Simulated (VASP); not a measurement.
Data:

```xyz
2
Lattice="0.0000 2.2092 2.2092 2.2092 0.0000 2.2092 2.2092 2.2092 0.0000" Properties=species:S:1:pos:R:3 pbc="T T T"
Nb     0.0000     0.0000     0.0000
N      2.2092     2.2092     2.2092
```

Level of theory: PBE GGA, VASP's PBE PAW potentials (set 64) (plane waves; VASP). Settings: 600 eV cut-off, 14×14×14 Γ-centred mesh, first-order Methfessel-Paxton smearing of 0.10 eV, potentials Nb_sv N.

Each relaxation starts from this cell; other phases were not tried.

The cell is relaxed at 15 GPa. What happens?

The volume per atom goes from 10.78 to 10.32 Å³ (-4.3 %), and the cell becomes a = b = c = 4.3539 Å, α = β = γ = 90.00°, space group Fm-3m.

The cell is relaxed at 20 GPa. What happens?

The volume per atom goes from 10.78 to 10.18 Å³ (-5.6 %), and the cell becomes a = b = c = 4.335 Å, α = β = γ = 90.00°, space group Fm-3m.

Failed runs are left out, and for metals the shear rows, which the mesh's noise covers.

The compound is NbN in the rock salt structure, the cubic δ form, which competes with hexagonal ones. VASP warned that the highest band is occupied, so more bands are needed.
